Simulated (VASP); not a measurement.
Method: PBEsol GGA, VASP's PBE PAW potentials (set 64) (plane waves; VASP).

The input files of a VASP run:

### POSCAR
```
ZnGeP2
1
   -2.7416490000     2.7416490000     5.4050010000
    2.7416490000    -2.7416490000     5.4050010000
    2.7416490000     2.7416490000    -5.4050010000
Zn Ge P
2 2 4
Direct
  0.7500000000   0.2500000000   0.5000000000
  0.0000000000   0.0000000000   0.0000000000
  0.2500000000   0.7500000000   0.5000000000
  0.5000000000   0.5000000000   0.0000000000
  0.1295600000   0.6250000000   0.0045600000
  0.3750000000   0.3795600000   0.5045600000
  0.6204400000   0.1250000000   0.9954400000
  0.8750000000   0.8704400000   0.4954400000
```

### KPOINTS
```
Automatic mesh
0
Gamma
9 9 9
0 0 0
```

### INCAR
```
# general
SYSTEM   =  ZnGeP2
PREC     =  Accurate
ENCUT    =  420
LREAL    =  F
LASPH    =  T

# electronic loop
EDIFF    =  1E-09
NELM     =  100
ALGO     =  Normal
LMAXMIX  =  4

# smearing
ISMEAR   =  -1
SIGMA    =  0.02

# functional
GGA      =  PS

# ions
ISIF     =  2

# output
LWAVE    =  F
LCHARG   =  F
```

POTCAR, in this order: Zn Ge_d P (PBE.64 set). Program: vasp_std.

The run wrote:

OUTCAR:
```
 ion  position               nearest neighbor table
   1  0.750  0.250  0.500-   6 2.38   7 2.38   8 2.38   5 2.38
   2  0.000  0.000  0.000-   5 2.38   8 2.38   7 2.38   6 2.38
   3  0.250  0.750  0.500-   5 2.35   6 2.35   7 2.35   8 2.35
   4  0.500  0.500  0.000-   5 2.35   6 2.35   8 2.35   7 2.35
   5  0.130  0.625  0.005-   3 2.35   4 2.35   2 2.38   1 2.38
   6  0.375  0.380  0.505-   3 2.35   4 2.35   1 2.38   2 2.38
   7  0.620  0.125  0.995-   3 2.35   4 2.35   1 2.38   2 2.38
   8  0.875  0.870  0.495-   4 2.35   3 2.35   2 2.38   1 2.38
  LATTYP: Found a body centered tetragonal cell.
 ALAT       =     5.4832980000
 C/A-ratio  =     1.9714416397
 Subroutine PRICEL returns:
 Original cell was already a primitive cell.
 Subroutine GETGRP returns: Found  8 space group operations
The static configuration has the point symmetry S_4 .
 The point group associated with its full space group is D_2d.
The dynamic configuration has the point symmetry S_4 .
 Subroutine INISYM returns: Found  8 space group operations
 Subroutine IBZKPT returns following result:
 Found     75 irreducible k-points:

 Following reciprocal coordinates:
            Coordinates               Weight
  0.000000  0.000000  0.000000      1.000000
  0.111111 -0.000000  0.000000      8.000000
  0.222222  0.000000  0.000000      8.000000
  0.333333 -0.000000  0.000000      8.000000
  0.444444  0.000000  0.000000      8.000000
  0.111111  0.111111  0.000000      8.000000
  0.222222  0.111111  0.000000     16.000000
  0.333333  0.111111  0.000000     16.000000
  0.444444  0.111111  0.000000     16.000000
 -0.444444  0.111111  0.000000     16.000000
 -0.333333  0.111111  0.000000     16.000000
 -0.222222  0.111111  0.000000     16.000000
 -0.111111  0.111111  0.000000      4.000000
  0.222222  0.222222  0.000000      8.000000
  0.333333  0.222222  0.000000     16.000000
  0.444444  0.222222  0.000000     16.000000
 -0.444444  0.222222  0.000000     16.000000
 -0.333333  0.222222 -0.000000     16.000000
 -0.222222  0.222222  0.000000      4.000000
  0.333333  0.333333  0.000000      8.000000
  0.444444  0.333333  0.000000     16.000000
 -0.444444  0.333333  0.000000     16.000000
 -0.333333  0.333333  0.000000      4.000000
  0.444444  0.444444  0.000000      8.000000
 -0.444444  0.444444  0.000000      4.000000
  0.111111  0.111111  0.111111      8.000000
  0.222222  0.111111  0.111111     16.000000
  0.333333  0.111111  0.111111     16.000000
 -0.111111  0.111111  0.111111      4.000000
  0.222222  0.222222  0.111111      8.000000
  0.333333  0.222222  0.111111     16.000000
  0.444444  0.222222  0.111111     16.000000
 -0.444444  0.222222  0.111111      8.000000
 -0.222222  0.222222  0.111111      8.000000
 -0.111111  0.222222  0.111111      8.000000
  0.333333  0.333333  0.111111      8.000000
  0.444444  0.333333  0.111111      8.000000
 -0.333333  0.333333  0.111111      8.000000
 -0.222222  0.333333  0.111111     16.000000
 -0.111111  0.333333  0.111111      8.000000
   k-points           NKPTS =     75   k-points in BZ     NKDIM =     75   number of bands    NBANDS=     43
   number of dos      NEDOS =    301   number of ions     NIONS =      8
   total plane-waves  NPLWV = 110592
   dimension x,y,z NGX =    48 NGY =   48 NGZ =   48
   dimension x,y,z NGXF=    96 NGYF=   96 NGZF=   96
   ions per type =               2   2   4
   PREC   = accura    normal or accurate (medium, high low for compatibility)
   ISTART =      0    job   : 0-new  1-cont  2-samecut
   ICHARG =      2    charge: 1-file 2-atom 10-const
   ISPIN  =      1    spin polarized calculation?
   LNONCOLLINEAR =      F non collinear calculations
...
```

OSZICAR:
```
       N       E                     dE             d eps       ncg     rms          rms(c)
DAV:   1     0.620171670626E+03    0.62017E+03   -0.29799E+04  7737   0.273E+03
DAV:   2     0.721500555047E+02   -0.54802E+03   -0.53402E+03  6458   0.737E+02
DAV:   3    -0.323039095136E+02   -0.10445E+03   -0.10290E+03  7122   0.193E+02
DAV:   4    -0.387840743205E+02   -0.64802E+01   -0.64523E+01  7905   0.547E+01
DAV:   5    -0.389378190994E+02   -0.15374E+00   -0.15360E+00  7785   0.894E+00    0.103E+01
DAV:   6    -0.377840785939E+02    0.11537E+01   -0.36144E+00  8671   0.382E+01    0.706E+00
DAV:   7    -0.377426286515E+02    0.41450E-01   -0.23560E+00  7649   0.852E+00    0.313E+00
DAV:   8    -0.377222781883E+02    0.20350E-01   -0.85732E-02  8053   0.214E+00    0.126E+00
DAV:   9    -0.377184518447E+02    0.38263E-02   -0.28734E-02  8444   0.175E+00    0.177E-01
DAV:  10    -0.377183923107E+02    0.59534E-04   -0.32530E-03  8081   0.757E-01    0.926E-02
DAV:  11    -0.377185228245E+02   -0.13051E-03   -0.63615E-04  7729   0.202E-01    0.576E-02
DAV:  12    -0.377185511122E+02   -0.28288E-04   -0.64528E-05  7412   0.875E-02    0.159E-02
DAV:  13    -0.377185569492E+02   -0.58370E-05   -0.14274E-05  8630   0.201E-02    0.436E-03
DAV:  14    -0.377185572599E+02   -0.31069E-06   -0.16225E-06  7920   0.139E-02    0.194E-03
DAV:  15    -0.377185573086E+02   -0.48678E-07   -0.21372E-07  7788   0.397E-03    0.493E-04
DAV:  16    -0.377185572859E+02    0.22632E-07   -0.30993E-08  7648   0.194E-03    0.290E-04
DAV:  17    -0.377185572596E+02    0.26361E-07   -0.11819E-08  7172   0.175E-03    0.664E-05
DAV:  18    -0.377185572666E+02   -0.70504E-08   -0.13554E-09  4195   0.382E-04    0.340E-05
DAV:  19    -0.377185572707E+02   -0.41036E-08   -0.49330E-10  3948   0.177E-04    0.213E-05
DAV:  20    -0.377185572697E+02    0.10405E-08   -0.22570E-10  3900   0.105E-04    0.268E-05
DAV:  21    -0.377185572690E+02    0.70941E-09   -0.32372E-11  3897   0.466E-05
   1 F= -.37718557E+02 E0= -.37718557E+02  d E =-.347381E-10
```

File OUTCAR:
```
------------------------ aborting loop because EDIFF is reached ----------------------------------------
  FORCE on cell =-STRESS in cart. coord.  units (eV):
  Direction    XX          YY          ZZ          XY          YZ          ZX
  --------------------------------------------------------------------------------------
  Total       -2.4955451     -2.4955451     -2.5133944      0.0000000      0.0000000      0.0000000
  in kB      -24.6034793    -24.6034793    -24.7794551      0.0000000      0.0000000      0.0000000
  external PRESSURE =     -24.6621379 kB  Pullay stress =       0.0000000 kB
  volume of cell :      162.51
      direct lattice vectors                 reciprocal lattice vectors
    -2.741649000  2.741649000  5.405001000     0.000000000  0.182371996  0.092506921
     2.741649000 -2.741649000  5.405001000     0.182371996  0.000000000  0.092506921
     2.741649000  2.741649000 -5.405001000     0.182371996  0.182371996  0.000000000
  FREE ENERGIE OF THE ION-ELECTRON SYSTEM (eV)
  ---------------------------------------------------
  free  energy   TOTEN  =       -37.7185572690 eV

  energy  without entropy=      -37.7185572689  energy(sigma->0) =      -37.71855727
```
(Selected blocks of OUTCAR.)

The structure comes from a computed database's ZnGeP2 entry; how it stands against other phases isn't given here. The cell was not relaxed at this level. The run is one of a series of settings (EDIFF = 1E-09, ENCUT = 420, KPOINTS 9×9×9 Γ-centred mesh against the base run), some of them coarse on purpose.
